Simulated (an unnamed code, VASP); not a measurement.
## Two plane-wave programs on SiSO

```
CELL_PARAMETERS angstrom
2.99220 0.00000 0.00000
-1.49610 2.59132 0.00000
0.00000 0.00000 32.00000
ATOMIC_POSITIONS crystal
Si 0.00000 0.00000 0.50521
O 0.33333 0.66667 0.53255
S 0.66667 0.33333 0.46225
```

The cell was built by a generator and needn't be a form met in nature.

Alike in both runs: functional PBE; dispersion D3(BJ); k mesh 12 × 12 × 1; occupations gaussian, width 0.02 eV; no spin polarisation.

The unnamed code relaxed the structure, and its values are those at the end. VASP's run is a single point on that final structure, the one shown.

```csv
,VASP,unnamed code
version,VASP 6.6.1,unnamed code
potentials or method,"VASP PAW PBE potentials, release 64 (Si, O, S)","scalar-relativistic, plane waves, PAW"
plane-wave cutoff (eV),520,420
valence electrons in the cell,16,16
```

```csv
,VASP,unnamed code,unnamed code less VASP
gap on the k mesh at the Fermi level (eV),1.25,1.27,+0.013
least direct gap on the mesh (eV),1.25,1.27,+0.013
rms of the force components (eV/Å),0.021,0.000,-0.0206
```

As with any semilocal functional, this PBE gap is likely too small.
